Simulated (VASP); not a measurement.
# C₂NH₄Br: constrained RPA: how the levels kept from screening move one pair's Coulomb integrals

C₂NH₄Br, molecule in box, 8 atoms in the cell. PBE, constrained RPA for the effective Coulomb interaction; PAW potentials C_GW, N_GW, Br_GW, H_GW (PBE set).

Room added around the molecule (Å): 8; Target states: HOMO and LUMO; Empty bands asked for: 416; Cutoff of the response function (eV): 80.

## Input

INCAR.step1:
```
SYSTEM = H4C2BrN
ENCUT = 420
PREC = Accurate
ISMEAR = -1
SIGMA = 0.02
LASPH = .TRUE.
EDIFF = 1E-7
GGA = PE
ALGO = Normal
NELM = 150
LWAVE = .TRUE.
LCHARG = .FALSE.
```

INCAR.step2, as INCAR.step1 but for:
```
- NELM = 150
+ NELM = 40
+ NELMIN = 12
+ NBANDS = 428
+ LOPTICS = .TRUE.
```

INCAR.step3:
```
SYSTEM = H4C2BrN
ENCUT = 420
PREC = Accurate
ISMEAR = -1
SIGMA = 0.02
LASPH = .TRUE.
GGA = PE
ALGO = CRPA
NBANDS = 428
ENCUTGW = 80
PRECFOCK = Fast
LOCALIZED_BASIS = BLOCH
LWAVE = .FALSE.
LCHARG = .FALSE.
NTARGET_STATES = 12 13
```

INCAR.step4, as INCAR.step3 but for:
```
+ NCRPA_BANDS = 12 13
```

INCAR.step5 to INCAR.step6 change the same tag again: NCRPA_BANDS = 11 12 13 14, 10 11 12 13 14 15.

KPOINTS:
```
k-points
0
Gamma
  1 1 1
```

POSCAR:
```
H4C2BrN
1.0
   10.4800000000      0.0000000000      0.0000000000
    0.0000000000     12.2900000000      0.0000000000
    0.0000000000      0.0000000000     10.7500000000
C N Br H
2 1 1 4
Direct
    0.4841412200      0.6287428800      0.5375488300
    0.5707442800      0.4764890100      0.4450558100
    0.5035973300      0.5126810400      0.5307395300
    0.6023473300      0.3254637900      0.4275860400
    0.3818225200      0.6453010600      0.5333069700
    0.5178053400      0.6576281500      0.6278651200
    0.5325286300      0.6745362100      0.4636139500
    0.6181774800      0.5234947100      0.3721348800
```

Commands (each step's output is kept before the next begins):
```
cat potpaw_PBE.64/C_GW/POTCAR potpaw_PBE.64/N_GW/POTCAR potpaw_PBE.64/Br_GW/POTCAR potpaw_PBE.64/H_GW/POTCAR > POTCAR
cp INCAR.step1 INCAR
mpirun -np 4 vasp_std > vasp.out
cp INCAR.step2 INCAR
mpirun -np 4 vasp_std > vasp.out
cp INCAR.step3 INCAR
mpirun -np 4 vasp_std > vasp.out
rm WFULL*.tmp
cp INCAR.step4 INCAR
mpirun -np 4 vasp_std > vasp.out
rm WFULL*.tmp
cp INCAR.step5 INCAR
mpirun -np 4 vasp_std > vasp.out
rm WFULL*.tmp
cp INCAR.step6 INCAR
mpirun -np 4 vasp_std > vasp.out
```

## Result

- Smallest screened Coulomb mean in the table (eV): 7.35
- Largest (eV): 7.63

The same integrals with different levels kept from screening:

| Transitions left out of the screening | Number of target states | Screened Coulomb mean (eV) | Screened exchange between states (eV) | Bare exchange between states (eV) |
|---|---|---|---|---|
| nothing | 2 | 7.35 | 0.34 | 0.46 |
| HOMO and LUMO (bands 12 to 13) | 2 | 7.35 | 0.38 | 0.46 |
| HOMO-1 to LUMO+1 (bands 11 to 14) | 2 | 7.51 | 0.38 | 0.46 |
| HOMO-2 to LUMO+2 (bands 10 to 15) | 2 | 7.63 | 0.38 | 0.46 |

Target levels:

| Band | Energy (eV) | Occupation |
|---|---|---|
| 12 | -6.16 | 1.00 |
| 13 | -1.40 | 0.00 |

VASP 6.6.1 took 152 s on 4 cores (AMD EPYC 9R45 (Zen 5)), a shared host.
